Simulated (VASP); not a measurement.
Here is the system:

```xyz
1
Lattice="-2.8362 2.8362 2.8362 2.8362 -2.8362 2.8362 2.8362 2.8362 -2.8362" Properties=species:S:1:pos:R:3 pbc="T T T"
Rb     0.0000     0.0000     0.0000
```

Calculation: PBE GGA, VASP's PBE PAW potentials (set 64) (plane waves; VASP 6.6.1). Run with 480 eV cut-off, 8×8×8 Γ-centred mesh, first-order Methfessel-Paxton smearing of 0.10 eV, potentials Rb_sv.

Energy and stress use the plane-wave basis of the starting cell.

Question: The ions, cell shape and volume at an external pressure of 15.0 GPa are relaxed. Which structure does the run end with?

Answer: 
```xyz
1
Lattice="-2.0106 2.0106 2.0106 2.0106 -2.0106 2.0106 2.0106 2.0106 -2.0106" Properties=species:S:1:pos:R:3 pbc="T T T"
Rb     2.0106    -2.0106     2.0106
```
Space group Im-3m (229), at a tolerance of 0.03 Å.

Question: How do energy and volume change from the first to the last step?

Answer: The energy (σ→0) changes by +1389.6 meV/atom and the volume by -64.4 %, in 5 ionic steps.

| step | E(σ→0) (eV) | max force (eV/Å) | pressure (GPa) | volume (Å³) |
|---|---|---|---|---|
| 1 | -0.9290 | 0.000 | 0.00 | 91.26 |
| 2 | 2.8124 | 0.000 | 51.48 | 18.54 |
| 3 | 0.4312 | 0.000 | 14.63 | 32.83 |
| 4 | 0.5063 | 0.000 | 15.54 | 32.03 |
| 5 | 0.4605 | 0.000 | 15.00 | 32.51 |

The compound is Rb in the bcc structure. This run relaxes it under an external pressure of 15 GPa. Symmetry was kept, so distortions that lower it aren't found. Real rubidium has already left the bcc structure at this pressure, so the result is compressed bcc Rb, not the stable phase.
